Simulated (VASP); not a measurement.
Consider the following.

```xyz
12
Lattice="5.7424 0.0000 0.0000 -2.8712 4.9730 0.0000 0.0000 0.0000 9.3900" Properties=species:S:1:pos:R:3 pbc="T T T"
V      0.0000     3.3154     0.5877
V      2.8712     1.6577     5.2827
V      2.8712     1.6577     8.8023
V      0.0000     3.3154     4.1073
O      0.0000     3.3154     2.3475
O      2.8712     1.6577     7.0425
O      2.8712     0.0000     0.0000
O      1.4356     2.4865     4.6950
O     -1.4356     2.4865     0.0000
O      2.8712     0.0000     4.6950
O      1.4356     2.4865     0.0000
O     -1.4356     2.4865     4.6950
```
Starting moments (μB, in the order of the record's atoms V V V V O O O O O O O O): 0.7 0.7 0.7 0.7 0.0 0.0 0.0 0.0 0.0 0.0 0.0 0.0.

These are PBEsol GGA, VASP's PBE PAW potentials (set 64) (plane waves; VASP) values and carry that method's errors. Numerical set-up: 520 eV cut-off, 7×7×4 Γ-centred mesh, tetrahedra with Blöchl corrections, potentials V_sv O.

The cores are frozen, which limits the accuracy of field gradients. The moments were started parallel, and other spin orders were not tried in this run.

**Question.** Give the principal components of the electric field gradient (V/Å²) and the asymmetry η at each nucleus.

**Answer.** 
| atom | Vxx | Vyy | Vzz | η |
|---|---|---|---|---|
| V1 | 0.96 | 0.95 | -1.91 | 0.00 |
| V2 | 0.96 | 0.95 | -1.91 | 0.00 |
| V3 | 0.96 | 0.95 | -1.91 | 0.00 |
| V4 | 0.96 | 0.95 | -1.91 | 0.00 |
| O5 | -13.1 | -13.1 | 26.1 | 0.00 |
| O6 | -13.1 | -13.1 | 26.1 | 0.00 |
| O7 | -13.7 | -12.8 | 26.5 | 0.03 |
| O8 | -13.7 | -12.8 | 26.5 | 0.03 |
| O9 | -13.7 | -12.8 | 26.5 | 0.03 |
| O10 | -13.7 | -12.8 | 26.5 | 0.03 |
| O11 | -13.7 | -12.8 | 26.5 | 0.03 |
| O12 | -13.7 | -12.8 | 26.5 | 0.03 |

The structure was generated: VO2 was put into the beta-tridymite type (P6_3/mmc), which need not be its known phase. It was relaxed first, which changed the volume by +19 %.
